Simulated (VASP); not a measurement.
# GaWSe2N (an interface model) in VASP: single point with PBEsol

Aim: the single point of GaWSe2N (an interface model) with PBEsol.

All numbers are computed with VASP 6.6.1; they aren't measurements. Logs are shortened: lines on timing, memory, paths and dates and some standing lists are left out, and cuts for length are marked.

### 1 The structure

The cell holds a interface, 5 atoms: a = 3.238 Å, b = 3.238 Å, c = 21.560 Å, α = 90.00°, β = 90.00°, γ = 120.00°.

The cell was built by a generator and needn't be a form met in nature.

### 2 Single point, PBEsol

The input, INCAR:

```
SYSTEM = GaWSe2N
ALGO = Normal
DIPOL = 0.5 0.5 0.516
EDIFF = 1E-7
ENCUT = 520
GGA = PS
IDIPOL = 3
ISIF = 2
ISMEAR = 0
LASPH = .TRUE.
LCHARG = .FALSE.
LDIPOL = .TRUE.
LREAL = .FALSE.
LWAVE = .FALSE.
NBANDS = 30
NELM = 100
PREC = Accurate
SIGMA = 0.04
```

The input, KPOINTS:

```
k-points
0
G
  12 12 1
  0 0 0
```

The input, POSCAR:

```
GaWSe2N
1.0
    3.2384901340      0.0000000000      0.0000000000
   -1.6192450670      2.8046147259      0.0000000000
    0.0000000000      0.0000000000     21.5600000000
Se W Ga N
2 1 1 1
Direct
    0.6666666667      0.3333333333      0.3460095306
    0.6666666667      0.3333333333      0.5025025657
    0.3333333333      0.6666666667      0.4242550068
    0.3333333333      0.6666666667      0.6542400182
    0.0000000000      0.0000000000      0.6546255316
```

Potentials or basis: VASP PAW PBE potentials, release 64 (Se, W_sv, Ga_d, N).

Started as:

```bash
> cat potpaw_PBE.64/Se/POTCAR potpaw_PBE.64/W_sv/POTCAR potpaw_PBE.64/Ga_d/POTCAR potpaw_PBE.64/N/POTCAR > POTCAR
> mpirun -np 1 vasp_std > vasp.out
```

OUTCAR:

```text
SYSTEM = GaWSe2N
   EDIFF = 1E-7
   ENCUT = 520
   GGA = PS
   ISIF = 2
   ISMEAR = 0
   LASPH = .TRUE.
   LREAL = .FALSE.
   NELM = 100
   PREC = Accurate

 ion  position               nearest neighbor table
   1  0.667  0.333  0.346-   3 2.52   3 2.52   3 2.52
   2  0.667  0.333  0.503-   3 2.52   3 2.52   3 2.52
   3  0.333  0.667  0.424-   1 2.52   1 2.52   1 2.52   2 2.52   2 2.52   2 2.52
   4  0.333  0.667  0.654-   5 1.87   5 1.87   5 1.87
   5  0.000  0.000  0.655-   4 1.87   4 1.87   4 1.87

  LATTYP: Found a hexagonal cell.
 ALAT       =     3.2384901340
 C/A-ratio  =     6.6574234004

  Lattice vectors:

 A1 = (   3.2384901340,   0.0000000000,   0.0000000000)
 A2 = (  -1.6192450670,   2.8046147259,   0.0000000000)
 A3 = (   0.0000000000,   0.0000000000,  21.5600000000)

Analysis of symmetry for initial positions (statically):
=====================================================================
 Subroutine PRICEL returns:
 Original cell was already a primitive cell.

 Routine SETGRP: Setting up the symmetry group for a
 hexagonal supercell.

 Subroutine GETGRP returns: Found  6 space group operations
 (whereof  6 operations were pure point group operations)
 out of a pool of 24 trial point group operations.

The static configuration has the point symmetry C_3v.

Analysis of symmetry for dynamics (positions and initial velocities):
=====================================================================
 Subroutine PRICEL returns:
 Original cell was already a primitive cell.

 Routine SETGRP: Setting up the symmetry group for a
 hexagonal supercell.

 Subroutine GETGRP returns: Found  6 space group operations
 (whereof  6 operations were pure point group operations)
 out of a pool of 24 trial point group operations.

The dynamic configuration has the point symmetry C_3v.

 Subroutine INISYM returns: Found  6 space group operations
 (whereof  6 operations are pure point group operations),
 and found     1 'primitive' translations

----------------------------------------------------------------------------------------

                                     Primitive cell

  volume of cell :     195.8234

  direct lattice vectors                    reciprocal lattice vectors
     3.238490134  0.000000000  0.000000000     0.308785872  0.178277606  0.000000000
    -1.619245067  2.804614726  0.000000000     0.000000000  0.356555213  0.000000000
     0.000000000  0.000000000 21.560000000     0.000000000  0.000000000  0.046382189

  length of vectors
     3.238490134  3.238490134 21.560000000     0.356555213  0.356555213  0.046382189

  position of ions in fractional coordinates (direct lattice)
     0.666666667  0.333333333  0.346009531
     0.666666667  0.333333333  0.502502566
     0.333333333  0.666666667  0.424255007
     0.333333333  0.666666667  0.654240018
     0.000000000  0.000000000  0.654625532

  ion indices of the primitive-cell ions
   primitive index   ion index
                 1           1
                 2           2
                 3           3
                 4           4
                 5           5

----------------------------------------------------------------------------------------

 KPOINTS: k-points

Automatic generation of k-mesh.
 Grid dimensions read from file:
 generate k-points for:   12   12    1

 Generating k-lattice:

  Cartesian coordinates                     Fractional coordinates (reciprocal lattice)
     0.025732156  0.014856467  0.000000000     0.083333333  0.000000000  0.000000000
     0.000000000  0.029712934  0.000000000     0.000000000  0.083333333  0.000000000
     0.000000000  0.000000000  0.046382189     0.000000000  0.000000000  1.000000000

  Length of vectors
     0.029712934  0.029712934  0.046382189

  Shift w.r.t. Gamma in fractional coordinates (k-lattice)
     0.000000000  0.000000000  0.000000000

 Subroutine IBZKPT returns following result:
 ===========================================

 Found     19 irreducible k-points:

 Following reciprocal coordinates:
            Coordinates               Weight
  0.000000  0.000000  0.000000      1.000000
  0.083333 -0.000000  0.000000      6.000000
  0.166667  0.000000  0.000000      6.000000
  0.250000 -0.000000  0.000000      6.000000
  0.333333 -0.000000  0.000000      6.000000
  0.416667 -0.000000  0.000000      6.000000
[... 11 lines left out ...]
  0.333333  0.250000  0.000000     12.000000
  0.333333  0.333333  0.000000      2.000000
   k-points           NKPTS =     19   k-points in BZ     NKDIM =     19   number of bands    NBANDS=     30
   number of dos      NEDOS =    301   number of ions     NIONS =      5
   total plane-waves  NPLWV =  92160
   dimension x,y,z NGX =    24 NGY =   24 NGZ =  160
   dimension x,y,z NGXF=    48 NGYF=   48 NGZF=  320
   ions per type =               2   1   1   1
   NGX,Y,Z   is equivalent  to a cutoff of  12.32, 12.32, 12.34 a.u.
   NGXF,Y,Z  is equivalent  to a cutoff of  24.64, 24.64, 24.67 a.u.
 SYSTEM =  GaWSe2N
   PREC   = accura    normal or accurate (medium, high low for compatibility)
   ISTART =      0    job   : 0-new  1-cont  2-samecut
   ICHARG =      2    charge: 1-file 2-atom 10-const
   ISPIN  =      1    spin polarized calculation?
   LNONCOLLINEAR =      F non collinear calculations
   LSORBIT =      F    spin-orbit coupling
   LASPH  =      T    aspherical Exc in radial PAW
   ENCUT  =  520.0 eV  38.22 Ry    6.18 a.u.   6.02  6.02 40.09*2*pi/ulx,y,z
   NELM   =    100;   NELMIN=  2; NELMDL= -5     # of ELM steps
   EDIFF  = 0.1E-06   stopping-criterion for ELM
   LREAL  =      F    real-space projection
   EDIFFG = 0.1E-05   stopping-criterion for IOM
   NSW    =      0    number of steps for IOM
   IBRION =     -1    ionic relax: 0-MD 1-quasi-New 2-CG
   NFREE  =      0    steps in history (QN), initial steepest desc. (CG)
   ISIF   =      2    stress and relaxation
   ISYM   =      2    0-nonsym 1-usesym 2-fastsym
   POTIM  = 0.5000    time-step for ionic-motion
   TEBEG  =    0.0;   TEEND  =   0.0 temperature during run
   PSTRESS=    0.0 pullay stress
   NELECT =      44.0000    total number of electrons
   NUPDOWN=      -1.0000    fix difference up-down
   EMIN   =  10.00;   EMAX   =-10.00  energy-range for DOS
   EFERMI =   0.00;   METHOD = LEGACY
   ISMEAR =     0;   SIGMA  =   0.04  broadening in eV -4-tet -1-fermi 0-gaus
   EFERMI_NEDOS =   21; number of points for ismear=-14 and -15
   IALGO  =     38    algorithm
   IMIX   =      4    mixing-type and parameters
     AMIX     =   0.40;   BMIX     =  1.00
     AMIX_MAG =   1.60;   BMIX_MAG =  1.00
  volume/ion in A,a.u.               =      39.16       264.30
  Fermi-wavevector in a.u.,A,eV,Ry     =   0.995262  1.880773 13.477210  0.990547
  Thomas-Fermi vector in A             =   2.127270
   LORBIT       =      0    0 simple, 1 ext, 2 COOP (PROOUT), +10 PAW based schemes
   GGA     = PS    functional components
   LHFCALC =     F    Hartree Fock is set to
   AEXX    =    0.0000 exact exchange contribution
   IVDW    =     0    specifies the selected vdW correction
   LEPSILON=     F    determine dielectric tensor
   LRPA    =     F    only Hartree local field effects (RPA)
 non-spin polarized calculation
 Gauss-broadening in eV      SIGMA  =   0.04
  energy-cutoff  :      520.00
  volume of cell :      195.82
 maximum number of plane-waves:      5352
   NGX = 13   NGY = 13   NGZ = 81

 dipolmoment           0.000000      0.000000      0.001440 electrons x Angstroem

 number of electron      43.9999987 magnetization

 dipolmoment           0.000000      0.000000     -0.006525 electrons x Angstroem

 Free energy of the ion-electron system (eV)
  ---------------------------------------------------
  ext. energy  EPLUGINS =         0.00000000
  ---------------------------------------------------
  free energy    TOTEN  =       -35.49507769 eV

  energy without entropy =      -35.49507769  energy(sigma->0) =      -35.49507769

 E-fermi :  -0.1341     XC(G=0):  -5.3720

 val. band max:       -0.4192158371   @ k =   0.3333   0.3333   0.0000
 cond. band min:       1.1922316056   @ k =   0.1667   0.1667   0.0000
 fundamental gap:      1.6114474427
 Fermi energy:        -0.1341037810

 k-point     1 :       0.0000    0.0000    0.0000
  band No.  band energies     occupation
      1     -74.3626      2.00000
      2     -38.6537      2.00000
      3     -38.4660      2.00000
      4     -38.4660      2.00000
      5     -16.0903      2.00000
      6     -15.4562      2.00000
[... 22 lines left out ...]
     29       4.1974      0.00000
     30       4.9918      0.00000

 k-point     2 :       0.0833   -0.0000    0.0000
  band No.  band energies     occupation
      1     -74.3618      2.00000
      2     -38.6501      2.00000
      3     -38.4849      2.00000
      4     -38.4704      2.00000
      5     -16.0390      2.00000
      6     -15.3444      2.00000
[... 22 lines left out ...]
     29       4.3905      0.00000
     30       5.3835      0.00000

 k-point     3 :       0.1667    0.0000    0.0000
  band No.  band energies     occupation
      1     -74.3594      2.00000
      2     -38.6402      2.00000
      3     -38.5362      2.00000
      4     -38.4824      2.00000
      5     -15.9039      2.00000
      6     -15.0229      2.00000
[... 22 lines left out ...]
     29       4.7991      0.00000
     30       5.7141      0.00000

 k-point     4 :       0.2500   -0.0000    0.0000
  band No.  band energies     occupation
      1     -74.3561      2.00000
      2     -38.6267      2.00000
      3     -38.6056      2.00000
      4     -38.4987      2.00000
      5     -15.7355      2.00000
      6     -14.5360      2.00000
[... 451 lines left out ...]
     29       6.1527      0.00000
     30       7.0613      0.00000

 k-point    18 :       0.3333    0.2500    0.0000
  band No.  band energies     occupation
      1     -74.3484      2.00000
      2     -38.6943      2.00000
      3     -38.6114      2.00000
      4     -38.5946      2.00000
      5     -15.4159      2.00000
      6     -14.2830      2.00000
[... 22 lines left out ...]
     29       6.1265      0.00000
     30       6.7982      0.00000

 k-point    19 :       0.3333    0.3333    0.0000
  band No.  band energies     occupation
      1     -74.3479      2.00000
      2     -38.6723      2.00000
      3     -38.6450      2.00000
      4     -38.5927      2.00000
      5     -15.3975      2.00000
      6     -14.2862      2.00000
[... 22 lines left out ...]
     29       6.1616      0.00000
     30       6.4395      0.00000

------------------------ aborting loop because EDIFF is reached ----------------------------------------

 vacuum level on the upper side and lower side of the slab       (xc-potential included)        -0.088         0.023

  FORCE on cell =-STRESS in cart. coord.  units (eV):
  Direction    XX          YY          ZZ          XY          YZ          ZX
  --------------------------------------------------------------------------------------
  -------------------------------------------------------------------------------------
  Total       -0.8174844     -0.8174844      0.1259868      0.0000000      0.0000000      0.0000000
  in kB       -6.6884507     -6.6884507      1.0307920      0.0000000      0.0000000      0.0000000
  external PRESSURE =      -4.1153698 kB  Pullay stress =       0.0000000 kB

 VOLUME and BASIS-vectors are now :
 -----------------------------------------------------------------------------
  energy-cutoff  :      520.00
  volume of cell :      195.82
      direct lattice vectors                 reciprocal lattice vectors
     3.238490134  0.000000000  0.000000000     0.308785872  0.178277606  0.000000000
    -1.619245067  2.804614726  0.000000000     0.000000000  0.356555213  0.000000000
     0.000000000  0.000000000 21.560000000     0.000000000  0.000000000  0.046382189

 POSITION                                       TOTAL-FORCE (eV/Angst)
 -----------------------------------------------------------------------------------
      1.61925      0.93487      7.45997         0.000000      0.000000     -0.036839
      1.61925      0.93487     10.83396         0.000000      0.000000      0.033124
     -0.00000      1.86974      9.14694        -0.000000      0.000000     -0.002294
     -0.00000      1.86974     14.10541         0.000000      0.000000     -0.028453
      0.00000      0.00000     14.11373        -0.000000     -0.000000      0.034462
 -----------------------------------------------------------------------------------
    total drift:                               -0.000004      0.000003     -0.001406

  FREE ENERGIE OF THE ION-ELECTRON SYSTEM (eV)
  ---------------------------------------------------
  free  energy   TOTEN  =       -35.4950776858 eV

  energy  without entropy=      -35.4950776858  energy(sigma->0) =      -35.49507769

 vacuum level on the upper side and lower side of the slab         4.479         4.597
```

Run time: 4.3 min. Hardware: 1 thread of AMD EPYC 7R13 (Zen 3), shared host; peak memory 0.35 GiB.

What came out:

- Free energy: -35.4951 eV
- Largest force: 0.037 eV/Å
- Band gap on the k mesh: 1.61 eV, indirect (least direct gap 1.80 eV)

Forces in eV/Å, atoms in the order of the input:
```
Se   0.000  0.000 -0.037
Se   0.000  0.000  0.033
W    0.000  0.000 -0.002
Ga   0.000  0.000 -0.028
N    0.000  0.000  0.034
```

Levels at points of the mesh, in eV from the valence-band top:
```tsv
k point	band 20	band 21	band 22	band 23	band 24	band 25
(0.00, 0.00, 0.00)	-0.89	-0.89	-0.53	1.87	3.11	3.11
(0.50, 0.00, 0.00)	-1.16	-0.82	-0.79	2.63	2.81	3.30
```

Caveat: the PAW data sets were made with another functional, which shifts forces and pressure a little; spin-orbit coupling is left out, which moves the levels of the heavy elements.
